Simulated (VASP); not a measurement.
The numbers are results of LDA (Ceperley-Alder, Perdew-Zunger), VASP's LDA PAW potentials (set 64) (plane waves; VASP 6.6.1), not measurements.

A VASP calculation is set up with these files.

INCAR:
```
ALGO  =  Normal
EDIFF  =  1E-6
ENCUT  =  300
ISIF  =  2
ISMEAR  =  0
LASPH  =  .True.
LCHARG  =  .False.
LMAXMIX  =  4
LREAL  =  .False.
LWAVE  =  .False.
NELM  =  100
PREC  =  Accurate
SIGMA  =  0.02
SYSTEM  =  ZnGeP2
```

File POSCAR:
```
ZnGeP2
6.6023480
 -0.4121624610   0.4121624610   0.8125541095
  0.4121624610  -0.4121624610   0.8125541095
  0.4121624610   0.4121624610  -0.8125541095
Zn Ge P
2 2 4
Cartesian
 -0.0022648327   0.4119411297   0.4060649781
 -0.0035911715   0.0007216965   0.0002218273
  0.4143378545   0.0027252182   0.4042765466
  0.0027330493   0.0053651188   0.8103854026
  0.2056266153  -0.2045104794   0.6112023886
  0.2150923384   0.2003863818   0.2036122464
  0.2018948964   0.6175623869  -0.1996924854
  0.2026586334   0.2022959305   1.0141455339
```

### KPOINTS
```
kpoints
0
gamma
  3 3 4
```

POTCAR, in this order: Zn Ge_d P (LDA.64 set). Program: vasp_std.

The resulting files:

**OSZICAR**
```
       N       E                     dE             d eps       ncg     rms          rms(c)
DAV:   1     0.530178564794E+03    0.53018E+03   -0.25043E+04  1940   0.220E+03
DAV:   2     0.477026954481E+02   -0.48248E+03   -0.47071E+03  1634   0.591E+02
DAV:   3    -0.368364265700E+02   -0.84539E+02   -0.83290E+02  1877   0.165E+02
DAV:   4    -0.410800697291E+02   -0.42436E+01   -0.42315E+01  1956   0.426E+01
DAV:   5    -0.411667182933E+02   -0.86649E-01   -0.86587E-01  2017   0.614E+00    0.111E+01
DAV:   6    -0.399315115449E+02    0.12352E+01   -0.33016E+00  2204   0.338E+01    0.747E+00
DAV:   7    -0.398461978448E+02    0.85314E-01   -0.24312E+00  1796   0.789E+00    0.316E+00
DAV:   8    -0.398186445186E+02    0.27553E-01   -0.89902E-02  1988   0.211E+00    0.131E+00
DAV:   9    -0.398129257452E+02    0.57188E-02   -0.29217E-02  2140   0.139E+00    0.203E-01
DAV:  10    -0.398128504747E+02    0.75270E-04   -0.27486E-03  2004   0.944E-01    0.106E-01
DAV:  11    -0.398128750792E+02   -0.24604E-04   -0.41033E-04  1988   0.308E-01    0.702E-02
DAV:  12    -0.398128916093E+02   -0.16530E-04   -0.10673E-04  1940   0.108E-01    0.241E-02
DAV:  13    -0.398128949002E+02   -0.32910E-05   -0.18070E-05  1812   0.428E-02    0.566E-03
DAV:  14    -0.398128947101E+02    0.19008E-06   -0.45137E-06  1588   0.457E-02
   1 F= -.39812895E+02 E0= -.39812895E+02  d E =-.489015E-27
```

**OUTCAR**
```
------------------------ aborting loop because EDIFF is reached ----------------------------------------
  FORCE on cell =-STRESS in cart. coord.  units (eV):
  Direction    XX          YY          ZZ          XY          YZ          ZX
  --------------------------------------------------------------------------------------
  Total       -2.9418944     -3.2639254     -3.1139438     -0.4807064     -0.0421350      0.8530642
  in kB      -29.6615112    -32.9083734    -31.3961911     -4.8466995     -0.4248245      8.6009800
  external PRESSURE =     -31.3220252 kB  Pullay stress =       0.0000000 kB
  volume of cell :      158.91
      direct lattice vectors                 reciprocal lattice vectors
    -2.721240000  2.721240000  5.364765000     0.000000000  0.183739766  0.093200727
     2.721240000 -2.721240000  5.364765000     0.183739766  0.000000000  0.093200727
     2.721240000  2.721240000 -5.364765000     0.183739766  0.183739766  0.000000000
  FREE ENERGIE OF THE ION-ELECTRON SYSTEM (eV)
  ---------------------------------------------------
  free  energy   TOTEN  =       -39.8128947101 eV

  energy  without entropy=      -39.8128947101  energy(sigma->0) =      -39.81289471
```
(Selected blocks of OUTCAR.)

At this cut-off the stress carries a Pulay error, which pulls relaxed volumes low.

The structure comes from a computed database's ZnGeP2 entry; how it stands against other phases isn't given here. The cell was not relaxed at this level, atoms are displaced from their ideal sites. The k-mesh is coarse (spacing up to 0.43 per Å, 2π included), so the numbers may not be converged in it.
